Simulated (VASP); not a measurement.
Here is the system:

```xyz
4
Lattice="1.9016 -5.3466 0.0000 1.9016 5.3466 0.0000 0.0000 0.0000 4.6100" Properties=species:S:1:pos:R:3 pbc="T T T"
Sm     1.9016     3.8852     3.4575
Sm     1.9016    -3.8852     1.1525
Pd     1.9016     0.9161     3.4575
Pd     1.9016    -0.9161     1.1525
```

The numbers are results of PBEsol GGA, VASP's PBE PAW potentials (set 64) (plane waves; VASP), not measurements. Settings: 300 eV cut-off, 5×5×4 Γ-centred mesh, Fermi-Dirac smearing of 0.10 eV, potentials Sm Pd.

At this cut-off the stress carries a Pulay error, which pulls relaxed volumes low. The run starts ferromagnetic, with no other order tried here, and has no spin–orbit coupling and no Hubbard U on the Sm 4f shell. Its moments are spin only and leave out samarium's large opposing orbital moment.

Estimate the cell moment, energy per atom (σ→0), pressure, largest force, band gap (on the k-mesh) with the smallest direct gap where there is one.

- band gap (on the k-mesh): none (metal, semimetal or under 0.01 eV)
- cell moment: 11.74 μB
- energy per atom (σ→0): -8.451 eV/atom
- pressure: -1.29 GPa
- largest force: 0.191 eV/Å

Give the moment on each site (PAW-sphere projection).

| site | moment (μB) |
|---|---|
| Sm1 | 5.46 |
| Sm2 | 5.46 |
| Pd3 | -0.01 |
| Pd4 | -0.01 |

Total energies compare only between runs with the same potentials, cut-off and functional.

The structure comes from a computed database's SmPd entry (Cmcm); how it stands against other phases isn't given here. The cell was not relaxed at this level. The k-mesh is coarse (spacing up to 0.35 per Å, 2π included), so the numbers may not be converged in it. VASP warned that the highest band is occupied, so more bands are needed.
